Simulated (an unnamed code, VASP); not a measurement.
# Hf2CO2 in VASP and in the unnamed code

The input INCAR:

```
SYSTEM = Hf2CO2
PREC     = Accurate       ! precision mode
ENCUT    = 520            ! plane-wave cutoff, eV
EDIFF    = 1E-7           ! SCF threshold, eV
ISMEAR   = 0              ! smearing method
SIGMA    = 0.02           ! smearing width, eV
LREAL    = .False.        ! projectors in reciprocal space
LASPH    = .True.         ! aspherical terms in the spheres
NELM     = 100            ! most SCF steps
ALGO     = Fast           ! electronic algorithm
ISIF     = 2              ! what is computed and relaxed
LWAVE    = .False.        ! write WAVECAR
LCHARG   = .False.        ! write CHGCAR
LDIPOL   = .True.       
IDIPOL   = 3            
DIPOL    = 0.5 0.5 0.500
GGA      = PE             ! functional
IVDW     = 12             ! dispersion correction
IBRION   = 2              ! ionic algorithm
NSW      = 60             ! ionic steps
EDIFFG   = -0.01          ! ionic threshold
```

KPOINTS

```
Automatic mesh
0
Gamma
  9 9 1
  0 0 0
```

Contents of POSCAR:

```
Hf2CO2
1.0
    3.3256063083      0.0000000000      0.0000000000
   -1.6628031541      2.8235877902      0.0000000000
    0.0000000000      0.0000000000     34.0000000000
Hf C O
2 1 2
Direct
    0.3333333333      0.6666666667      0.5404742270
    0.6666666667      0.3333333333      0.4595257730
    0.0000000000      0.0000000000      0.5000000000
    0.6666666667      0.3333333333      0.5680802443
    0.3333333333      0.6666666667      0.4319197557
```

Input for the unnamed code:

```yaml
crystal:
  lattice:
    - [3.3256063083, 0.0, 0.0]
    - [-1.6628031541, 2.8235877902, 0.0]
    - [0.0, 0.0, 34.0]
  atoms:
    - { symbol: Hf, position: [0.3333333333, 0.6666666667, 0.540474227] }
    - { symbol: Hf, position: [0.6666666667, 0.3333333333, 0.459525773] }
    - { symbol: C, position: [0.0, 0.0, 0.5] }
    - { symbol: O, position: [0.6666666667, 0.3333333333, 0.5680802443] }
    - { symbol: O, position: [0.3333333333, 0.6666666667, 0.4319197557] }
  periodic: [true, true, false]
basis:
  ecutwfc: 420
kpoints:
  mp_grid: { grid: [9, 9, 1] }
  band_path:
    path:
      - [0, 0, 0]
      - [0.5, 0, 0]
      - [0.3333333333333, 0.3333333333333, 0]
      - [0, 0, 0]
    npoints: 8
hamiltonian:
  xc: pbe
  dispersion: d3bj
scf:
  occupations: { method: gaussian, width: 0.02 }
output:
  forces: true
  stress: true
  eigenvalues: true
  write_density: true
  write_potential: true
  elf: true
  volumetric_format: npy
relax:
  adjacent_minimum: "off"
  f_tol: 0.01
  max_steps: 40
```

Change from the starting cell: strain along x +0.020, atoms relaxed.

Alike in both runs: task relaxation of the atoms; functional PBE; dispersion D3(BJ); k mesh 9 × 9 × 1; occupations gaussian, width 0.02 eV; no spin polarisation.

|  | VASP | unnamed code |
| --- | --- | --- |
| version | VASP 6.6.1 | unnamed code |
| potentials or method | VASP PAW PBE potentials, release 64 (Hf_pv, C, O) | scalar-relativistic, plane waves, PAW |
| plane-wave cutoff (eV) | 520 | 420 |
| valence electrons in the cell | 36 | 68 |

|  | VASP | unnamed code | unnamed code less VASP |
| --- | --- | --- | --- |
| gap on the k mesh at the Fermi level, each at its own relaxed structure (eV) | 1.06 | 1.01 | -0.051 |
| energy change over the relaxation (meV/atom) | -3 | -1 | +1.7 |

The two sets of potentials don't hold the same shells in valence. The unnamed code warned: «stress_scf_threshold_loose».

Caveats: spin-orbit coupling is left out, which moves the levels of the heavy elements.

Run times:

- unnamed code: 179 s of wall time on 1 thread (processor not recorded), started by `dft run input.yaml --threads 1 --pin off --max-ram 3072MiB --backend cpu --events-out ev --progress --plain --runs-dir out`.

Each run was timed once on a shared host, so it is rough. The unnamed code's time covers its whole relaxation, of 6 steps. The unnamed code was a development build.
